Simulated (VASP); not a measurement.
## TiSi2: structure and properties in VASP

What structure does TiSi2 take at this level, and what are its properties? The steps: relaxing cell and atoms (r2SCAN), single point with fields (r2SCAN), band structure (r2SCAN), total and projected DOS (r2SCAN), independent-particle dielectric function (r2SCAN), electric field gradients (r2SCAN), band structure (r2SCAN), changed input and relaxing the atoms (r2SCAN), changed input. The start is a computed cell from the Materials Project.

Program: VASP 6.6.1. Level of theory: r2SCAN; plane waves and PAW (Ti_sv, Si). Results are calculated unless marked as measured.

This is a report of a sequence of runs, with most program output left out.

## (1) The structure

Before any relaxation, the start is as follows. Symmetry: Cmcm, No. 63, orthorhombic system. Conventional cell: a = 3.530 Å, b = 13.519 Å, c = 3.565 Å, α = 90.00°, β = 90.00°, γ = 90.00°. Nearest to Ti lie 10 Si at 2.58 to 2.81 Å. Nearest to Si lie 2 Si at 2.38 Å and 6 Ti at 2.58 to 2.81 Å. Nearest to Si lie 4 Si at 2.51 Å and 4 Ti at 2.66 to 2.67 Å. Farther neighbours are not listed.

## (2) Relaxing cell and atoms (r2SCAN)

The start need not lie at this functional's minimum. ISIF = 3 frees volume, shape and positions, and EDIFFG sets the threshold on forces and stress at which the search stops. r2SCAN adds the kinetic-energy density, costs more than a GGA and is run with LASPH.

Input file INCAR:

```
SYSTEM = TiSi2
PREC = Accurate
ENCUT = 400
EDIFF = 1E-06
NELM = 100
ISMEAR = 0
SIGMA = 0.05
LREAL = .FALSE.
ALGO = Normal
METAGGA = R2SCAN
LASPH = .TRUE.
NBANDS = 26
LORBIT = 11
LWAVE = .FALSE.
LCHARG = .FALSE.
KPAR = 4
IBRION = 2
NSW = 60
ISIF = 3
EDIFFG = -0.01
```

Input file POSCAR:

```
TiSi2
1.0
    3.5302100500      0.0000000000      0.0000000000
    0.0000000000      0.0000000000      3.5651739700
    1.7651050250     -6.7592815350      0.0000000000
Ti Si
2 4
Direct
    0.1031180800      0.7500000000      0.7937638400
    0.8968819200      0.2500000000      0.2062361600
    0.4417485500      0.7500000000      0.1165029000
    0.5582514500      0.2500000000      0.8834971000
    0.7503148200      0.7500000000      0.4993703600
    0.2496851800      0.2500000000      0.5006296400
```

Input file KPOINTS:

```
Automatic mesh
0
Gamma
6 6 6
0 0 0
```

The projector-augmented-wave data sets are Ti_sv and Si (PBE family, release 64).

On the command line:

```console
mpirun -np 4 vasp_std
```

Run time: 52 s. Hardware: 4 MPI ranks of Intel Xeon 6975P-C (Granite Rapids), shared host; peak memory 0.85 GiB.

The k-mesh is coarse for a metal. The PAW data sets were made with PBE, which is usual practice but a small mismatch for other functionals. The run keeps the 8 symmetry operations of its start, so it cannot find a distortion of lower symmetry.

Step by step:

```csv
step,energy less that of the first step (eV),largest force (eV/Å),pressure (GPa),volume (Å³)
1,0.0000,0.0526,0.01,85.07
2,-0.0005,0.0218,-0.02,85.08
3,-0.0006,0.0159,-0.01,85.08
4,-0.0006,0.0065,-0.03,85.07
```

```csv
"conventional cell, symmetrised",before,after,change
a (Å),3.530,3.534,+0.1 %
b (Å),13.519,13.527,+0.1 %
c (Å),3.565,3.559,-0.2 %
volume (Å³/atom),14.18,14.18,+0.0 %
```

Final coordinates:

```cif
data_structure
_symmetry_space_group_name_H-M 'P 1'
_symmetry_Int_Tables_number 1
_cell_length_a 3.5339
_cell_length_b 3.5594
_cell_length_c 6.9904
_cell_angle_alpha 90.000
_cell_angle_beta 75.359
_cell_angle_gamma 90.000
_cell_volume 85.07
loop_
_atom_site_label
_atom_site_type_symbol
_atom_site_fract_x
_atom_site_fract_y
_atom_site_fract_z
_atom_site_occupancy
Ti1 Ti 0.10307 0.75000 0.79386 1
Ti2 Ti 0.89693 0.25000 0.20614 1
Si3 Si 0.44144 0.75000 0.11713 1
Si4 Si 0.55856 0.25000 0.88287 1
Si5 Si 0.75059 0.75000 0.49882 1
Si6 Si 0.24941 0.25000 0.50118 1
```

Numbers from this step:

* electrons: 40
* bands: 26
* irreducible k points: 52
* symmetry operations: 8
* free energy (TOTEN): -64.2563 eV
* energy at zero smearing: -64.2555 eV
* Fermi energy: 10.61 eV
* pressure: -0.02853 GPa
* metallic: yes
* SCF cycles over all ionic steps: 27

It ends with a largest force of 0.007 eV/Å and a pressure of -0.03 GPa.

## (3) Single point with fields (r2SCAN)

The relaxed cell gets a fresh self-consistent run, on a basis set for its own volume, to fix the density and to check the remaining stress.

INCAR: that of step 2 with these lines changed.

```diff
@@ -14,7 +14,5 @@
 LWAVE = .FALSE.
-LCHARG = .FALSE.
-KPAR = 4
-IBRION = 2
-NSW = 60
-ISIF = 3
-EDIFFG = -0.01
+LCHARG = .TRUE.
+ISIF = 2
+LELF = .TRUE.
+LVHAR = .TRUE.
```

Input file POSCAR:

```
TiSi2
1.0
    3.5339059832      0.0000000000      0.0000000000
    0.0000000000      0.0000000000      3.5594027318
    1.7669529916     -6.7634078204      0.0000000000
Ti Si
2 4
Direct
    0.1030696015      0.7500000000      0.7938607970
    0.8969303985      0.2500000000      0.2061392030
    0.4414352673      0.7500000000      0.1171294654
    0.5585647327      0.2500000000      0.8828705346
    0.7505898266      0.7500000000      0.4988203469
    0.2494101734      0.2500000000      0.5011796531
```

KPOINTS is that of step 2.

On the command line:

```console
mpirun -np 4 vasp_std
```

It took 25 s on 4 MPI ranks; peak memory 0.55 GiB; 98 s of CPU time.

This step gave:

```yaml
electronic_steps: 14
bands: 28
pressure: -0.01362 GPa
```

Valence electrons inside each PAW sphere by angular momentum. Sphere charges, by row:

```csv
atom,s (e),p (e),d (e),tot (e)
Ti1,2.158,6.149,2.063,10.37
Ti2,2.158,6.149,2.063,10.37
Si3,0.763,0.94,0,1.703
Si4,0.763,0.94,0,1.703
Si5,0.741,0.907,0,1.648
Si6,0.741,0.907,0,1.648
```

ELF in the bc plane of the conventional cell at fractional x = 0.000, with atoms of Ti and Si within 0.2 Å of it. It is the smooth field of the valence electrons, not physical close to the nuclei.

Ten even steps from '0' (0.06) to '9' (0.94), each cell a mean:
```
10244213553213675566666545644576300012
01489611321003542135543346731267532233
01489611221003541025543347730267532233
10245313553113675566666545643576310012
21000136764444577777777743345663112101
22211367522565445565335641013431267510
23333477301675323453002541001210489720
22211367522675445565324641012431368520
21000136754544577777667743335663122101
```
Columns run along b (13.5 Å), rows up along c (3.6 Å), edges of the conventional cell, whose origin can differ from the input's. Atoms in or near the plane, at fractional coordinates: Ti at (0.10, 0.75), Ti at (0.90, 0.25), Si at (0.44, 0.75), Si at (0.56, 0.25), Si at (0.75, 0.75), Si at (0.25, 0.25).

Valence density in the bc plane of the conventional cell at fractional x = 0.000, with atoms of Ti and Si within 0.2 Å of it. It is the smooth field of the valence electrons, not physical close to the nuclei.

Ten steps, logarithmic in the rise over the least value, from '0' (0 e/Å³) to '9' (13 e/Å³), each cell a mean:
```
22467533332222333333333222333333222222
23699742222222331133322223321233222222
23799742222222321133322223321233222222
22577533322222333333332222333333222222
22233333333222233333333322223333345422
22222233322332222333323322222223588742
22222233201332222233202322222223699852
22222233322332222333323322222223588742
22233333333322233333333322223333355432
```
Columns run along b (13.5 Å), rows up along c (3.6 Å), edges of the conventional cell, whose origin can differ from the input's. Atoms in or near the plane, at fractional coordinates: Ti at (0.10, 0.75), Ti at (0.90, 0.25), Si at (0.44, 0.75), Si at (0.56, 0.25), Si at (0.75, 0.75), Si at (0.25, 0.25).

Electrostatic potential energy in the bc plane of the conventional cell at fractional x = 0.000, with atoms of Ti and Si within 0.2 Å of it. With pseudopotentials it is smooth inside the atoms' cores, unlike the true potential.

Ten even steps from '0' (-91 eV) to '9' (2 eV), each cell a mean:
```
99755689999999975579999999964589999999
98532479999999840048999999720059999999
98532479999999840038999999720059999999
99754689999999974479999999864579999999
99988999878999998898878999998999876799
99999998412799999997313799999999643479
99999997100599999996001699999998532369
99999998412699999997313799999999643479
99988999877899999998778999999999876799
```
Columns run along b (13.5 Å; values clipped at the 3rd and 97th percentile), rows up along c (3.6 Å), edges of the conventional cell, whose origin can differ from the input's. Atoms in or near the plane, at fractional coordinates: Ti at (0.10, 0.75), Ti at (0.90, 0.25), Si at (0.44, 0.75), Si at (0.56, 0.25), Si at (0.75, 0.75), Si at (0.25, 0.25).

In this run the pressure is -0.01 GPa, small enough to go on.

## (4) Band structure (r2SCAN)

Levels along the symmetry lines show where the bands peak and cross; KPOINTS_OPT computes them in the converged potential.

INCAR: that of step 3 with these lines changed.

```diff
@@ -11,8 +11,6 @@
 LASPH = .TRUE.
-NBANDS = 26
+NBANDS = 36
 LORBIT = 11
 LWAVE = .FALSE.
-LCHARG = .TRUE.
-ISIF = 2
-LELF = .TRUE.
-LVHAR = .TRUE.
+LCHARG = .FALSE.
+KPAR = 4
```

POSCAR is that of step 3.

KPOINTS is that of step 3.

Input file KPOINTS_OPT:

```
Line mode
16
Line-mode
Reciprocal
  0.00000000   0.00000000   0.00000000 GAMMA
  0.53412627   0.00000000   0.26706314 X

  0.53412627   0.00000000   0.26706314 X
  0.50000000   0.00000000   0.00000000 S

  0.50000000   0.00000000   0.00000000 S
  0.50000000   0.50000000   0.00000000 R

  0.50000000   0.50000000   0.00000000 R
  0.53412627   0.50000000   0.26706314 A

  0.53412627   0.50000000   0.26706314 A
  0.00000000   0.50000000   0.00000000 Z

  0.00000000   0.50000000   0.00000000 Z
  0.00000000   0.00000000   0.00000000 GAMMA

  0.00000000   0.00000000   0.00000000 GAMMA
  0.00000000   0.00000000  -0.50000000 Y

  0.00000000   0.00000000  -0.50000000 Y
  0.46587373   0.00000000  -0.26706314 X1

  0.46587373   0.00000000  -0.26706314 X1
  0.46587373   0.50000000  -0.26706314 A1

  0.46587373   0.50000000  -0.26706314 A1
  0.00000000   0.50000000  -0.50000000 T

  0.00000000   0.50000000  -0.50000000 T
  0.00000000   0.00000000  -0.50000000 Y

  0.00000000   0.50000000   0.00000000 Z
  0.00000000   0.50000000  -0.50000000 T
```

On the command line:

```console
mpirun -np 4 vasp_std
```

The job ended after 76 s (4 MPI ranks; peak memory 1.1 GiB; 5 min of CPU time).

The cell is typed on its shortest vectors, so the axes of tensors and the coordinates of k-points follow the printed cell and not the standard setting.

Numbers from this step:

| Quantity | Value |
| --- | --- |
| bands | 36 |
| pressure | -0.02152 GPa |

The electronic bands at the labelled points (eV, zero at the Fermi level; # counts the bands kept):

```csv
point,#8,#9,#10,#11,#12,#13,#14,#15
Γ,-2.29,-2.23,-2.22,0.46,0.84,0.91,0.96,1.37
0.47 of the way,-2.47,-1.70,-1.40,-0.62,0.85,0.85,1.04,1.25
X,-1.87,-1.19,-0.77,-0.76,-0.25,1.31,1.46,1.77
0.53 of the way,-1.81,-1.41,-0.77,-0.69,-0.37,1.31,1.67,1.73
S,-1.80,-1.59,-0.65,-0.63,-0.56,1.32,1.63,1.88
0.53 of the way,-3.89,-2.97,-1.94,-1.92,1.05,1.28,1.92,2.14
R,-3.50,-3.50,-2.64,-2.64,1.92,1.92,2.15,2.15
0.47 of the way,-3.58,-3.58,-2.59,-2.59,1.94,1.94,2.15,2.15
A,-3.66,-3.66,-2.56,-2.56,1.98,1.98,2.13,2.13
0.53 of the way,-3.07,-3.07,-1.45,-1.45,0.60,0.60,2.01,2.01
Z,-1.72,-1.72,-0.08,-0.08,0.88,0.88,1.50,1.50
0.53 of the way,-2.02,-2.00,-0.60,-0.41,0.24,0.41,1.56,1.92
Γ,-2.29,-2.23,-2.22,0.46,0.84,0.91,0.96,1.37
0.53 of the way,-2.45,-2.23,-1.31,0.41,0.86,0.90,0.93,0.93
Y,-2.61,-2.18,-1.22,0.38,0.69,0.79,0.94,1.36
0.53 of the way,-2.77,-1.49,-0.46,-0.18,-0.12,0.50,1.08,1.88
X1,-1.87,-1.19,-0.77,-0.76,-0.25,1.31,1.46,1.77
0.47 of the way,-3.21,-3.08,-1.90,-1.64,0.89,1.37,1.88,2.06
A1,-3.66,-3.66,-2.56,-2.56,1.98,1.98,2.13,2.13
0.47 of the way,-3.26,-3.26,-2.64,-2.64,1.87,1.87,2.01,2.01
T,-2.24,-2.24,-0.95,-0.95,0.56,0.56,1.91,1.91
0.53 of the way,-2.29,-1.79,-1.04,-0.29,0.60,0.75,1.09,1.36
Y,-2.61,-2.18,-1.22,0.38,0.69,0.79,0.94,1.36
jump to Z,-1.72,-1.72,-0.08,-0.08,0.88,0.88,1.50,1.50
0.47 of the way,-2.24,-2.24,-0.52,-0.52,0.69,0.69,1.89,1.89
T,-2.24,-2.24,-0.95,-0.95,0.56,0.56,1.91,1.91
```

Of the projections kept (Ti, Si), the largest for each band there; the rest of the weight can lie on other orbitals:

```csv
point,#8,#9,#10,#11,#12,#13,#14,#15
Γ,Ti 0.56,Ti 0.85,Si 0.52,Ti 1.00,Ti 1.00,Si 0.77,Ti 0.99,Ti 0.82
X,Ti 0.63,Ti 0.78,Ti 0.90,Ti 0.76,Ti 0.75,Si 0.52,Ti 0.57,Ti 0.95
S,Ti 0.68,Ti 0.63,Ti 0.91,Ti 0.53,Ti 0.87,Si 0.62,Si 0.76,Ti 0.95
R,Si 0.58,Si 0.58,Ti 0.64,Ti 0.64,Ti 0.97,Ti 0.97,Ti 0.99,Ti 0.99
A,Si 0.62,Si 0.62,Ti 0.63,Ti 0.63,Ti 0.98,Ti 0.98,Ti 0.98,Ti 0.98
Z,Ti 0.84,Ti 0.84,Ti 0.74,Ti 0.74,Ti 0.51,Ti 0.51,Ti 0.66,Ti 0.66
```

There is no gap at this level.

## (5) Total and projected DOS (r2SCAN)

Here the states are counted by energy and projected on the atoms. The mesh is finer than in the run before.

INCAR: that of step 4 with these lines changed.

```diff
@@ -5,3 +5,3 @@
 NELM = 100
-ISMEAR = 0
+ISMEAR = -5
 SIGMA = 0.05
@@ -16 +16,2 @@
 KPAR = 4
+NEDOS = 2001
```

POSCAR is that of step 4.

Input file KPOINTS:

```
Automatic mesh
0
Gamma
8 8 8
0 0 0
```

On the command line:

```console
mpirun -np 4 vasp_std
```

Wall time 55 s (4 MPI ranks); peak memory 1.1 GiB; 3.6 min of CPU time.

With tetrahedra the forces and stress of a metal are not exact derivatives of the energy.

Numbers from this step:

```
irreducible k points   : 105
free energy (TOTEN)    : -64.2589 eV
pressure               : -0.03340 GPa
DOS at the Fermi level : 1.058 states/eV/cell
```

The density of states has structure finer than the step of the table below, so its rows give means over 0.5 eV, whole bins alone (the curve runs from -12.0 to 2.22 eV). Peaks (eV: height): total -2.54: 4.35, -1.79: 3.70, 1.31: 4.84, 2.07: 6.75; Ti d -1.79: 1.39, 2.07: 4.70; Si p -5.71: 0.505, -4.28: 0.752, -3.15: 0.874, 1.76: 0.394; Si s -11.46: 0.531, -10.55: 0.548, -8.36: 0.560, -6.92: 0.426; Ti p -4.28: 0.121, -3.30: 0.125, 1.31: 0.066, 1.76: 0.0666.

States under -12.0 eV and over 2.2 eV are left out. Table of density of states by energy, zero at the Fermi level; means over each step; values in states/eV/cell:

```csv
energy (eV),total,Ti d,Si p,Si s,Ti p,Ti s
-11.5,1.33,0.0138,0.0548,0.484,0.0340,0.0267
-11.0,1.29,0.0209,0.0665,0.457,0.0323,0.0204
-10.5,1.43,0.0298,0.0895,0.491,0.0345,0.0187
-10.0,0.936,0.0292,0.0651,0.317,0.0202,0.00884
-9.5,0.825,0.0332,0.0678,0.265,0.0141,0.00874
-9.0,1.06,0.0377,0.101,0.312,0.0205,0.0163
-8.5,1.60,0.0691,0.149,0.465,0.0297,0.0256
-8.0,1.39,0.0684,0.119,0.423,0.0270,0.0173
-7.5,0.924,0.0535,0.0836,0.278,0.0175,0.0109
-7.0,1.39,0.0776,0.155,0.345,0.0259,0.0394
-6.5,1.07,0.0636,0.187,0.166,0.0184,0.0353
-6.0,1.66,0.0977,0.359,0.141,0.0384,0.0559
-5.5,2.03,0.144,0.416,0.186,0.0510,0.0679
-5.0,1.92,0.160,0.423,0.134,0.0516,0.0543
-4.5,2.36,0.230,0.536,0.121,0.0786,0.0519
-4.0,2.89,0.339,0.678,0.113,0.105,0.0402
-3.5,3.41,0.552,0.787,0.0950,0.117,0.0254
-3.0,3.81,0.813,0.809,0.0810,0.108,0.0204
-2.5,3.89,1.15,0.714,0.0568,0.0738,0.0136
-2.0,3.32,1.17,0.536,0.0581,0.0431,0.00887
-1.5,2.99,1.17,0.433,0.0694,0.0279,0.00811
-1.0,2.15,0.974,0.277,0.0345,0.0128,0.00563
-0.5,1.25,0.622,0.142,0.0186,0.00560,0.00408
0.0,1.33,0.757,0.114,0.0142,0.00612,0.00301
0.5,2.63,1.42,0.250,0.0497,0.0203,0.0130
1.0,3.40,1.80,0.292,0.126,0.0340,0.0250
1.5,4.97,2.77,0.348,0.210,0.0598,0.0519
```

The finer mesh and the other smearing move the Fermi level by -0.01 eV from the 6×6×6 run, a small shift, which tests the Fermi level alone. Of the states within 0.3 eV of the Fermi level, the largest shares in the PAW spheres are Ti d 57 % and Si p 9 %. The rest lies in smaller channels or between the spheres.

## (6) Independent-particle dielectric function (r2SCAN)

LOPTICS sums transitions from filled to empty bands. NBANDS is raised for it.

Input file INCAR:

```
SYSTEM = TiSi2
PREC = Accurate
ENCUT = 400
EDIFF = 1E-06
NELM = 100
ISMEAR = 0
SIGMA = 0.05
LREAL = .FALSE.
ALGO = Normal
METAGGA = R2SCAN
LASPH = .TRUE.
NBANDS = 68
LORBIT = 11
LWAVE = .FALSE.
LCHARG = .FALSE.
KPAR = 4
LOPTICS = .TRUE.
NEDOS = 1500
CSHIFT = 0.1
```

POSCAR is that of step 5.

KPOINTS is that of step 5.

On the command line:

```console
mpirun -np 4 vasp_std
```

Wall time 98 s (4 MPI ranks); peak memory 2.5 GiB.

These are independent-particle spectra without excitons or local fields, and fine structure depends on the mesh and on CSHIFT. The intraband (Drude) part is not in this spectrum.

Numbers from this step:

```yaml
bands: 68
free_energy_toten: -64.2622 eV
energy_at_zero_smearing: -64.2614 eV
fermi_energy: 10.62 eV
pressure: -0.06934 GPa
```

The imaginary dielectric function has structure finer than the step of the table below, so its rows give means over 0.5 eV, whole bins alone (the curve runs from 0 to 25.0 eV). Peaks (eV: height): xx 0.21: 110; yy 0.28: 35.8, 1.64: 31.8, 2.42: 29.5, 5.48: 20.3; zz 0.36: 28.4, 1.42: 24.8, 1.85: 24.3, 4.20: 26.8.

The imaginary dielectric function by photon energy; means over each step:

```csv
photon energy (eV),xx,yy,zz
0.5,40.2,25.5,19.6
1.0,28.9,26.3,21.4
1.5,29.0,30.1,22.6
2.0,21.3,26.1,19.9
2.5,20.8,26.8,15.9
3.0,20.6,22.3,15.6
3.5,18.8,17.6,19.1
4.0,18.1,16.7,22.2
4.5,16.8,13.6,21.7
5.0,14.3,16.6,17.5
5.5,14.4,18.8,16.6
6.0,12.0,14.0,14.3
6.5,11.4,11.8,12.2
7.0,8.01,9.98,8.50
7.5,6.93,6.71,6.82
8.0,5.79,4.46,4.58
8.5,4.11,3.29,3.46
9.0,3.61,2.59,2.72
9.5,2.55,2.15,1.93
10.0,1.92,1.84,1.65
10.5,1.54,1.33,1.32
11.0,1.13,1.07,0.898
11.5,0.927,0.998,0.820
12.0,0.842,0.832,0.674
12.5,0.729,0.713,0.729
13.0,0.630,0.528,0.576
13.5,0.597,0.457,0.444
14.0,0.454,0.363,0.391
14.5,0.314,0.296,0.308
15.0,0.279,0.257,0.254
15.5,0.239,0.241,0.220
16.0,0.216,0.210,0.182
16.5,0.182,0.191,0.171
17.0,0.166,0.160,0.162
17.5,0.148,0.140,0.150
18.0,0.138,0.124,0.164
18.5,0.136,0.110,0.137
19.0,0.129,0.103,0.137
19.5,0.107,0.0872,0.117
20.0,0.103,0.0815,0.106
20.5,0.0890,0.0855,0.0880
21.0,0.0853,0.0749,0.0800
21.5,0.0888,0.0714,0.0819
22.0,0.0823,0.0665,0.0766
22.5,0.0824,0.0686,0.0754
23.0,0.0744,0.0718,0.0775
23.5,0.0801,0.0704,0.0875
24.0,0.0864,0.0661,0.0953
24.5,0.0804,0.0611,0.0820
```

(Part 1 of 2 ends here.)

[Lines on the potential files, build, host, timing and source positions are cut from VASP's logs without a mark.]

[Logs are printed without paths, hosts, clocks, repeated set-up lines and the standing remarks that a program may print on its own settings, such as how far it seeks lower states.]

[Hosts, paths, dates, database ids (printed as entryN), source tags and the programs' standing remarks are cut or masked in the printed files.]

[A measured line is paired with the nearest computed mode of its activity, which favours agreement.]

[In band tables of VASP the shares of atoms and orbitals are scaled to a sum of 1 inside the atoms' spheres.]
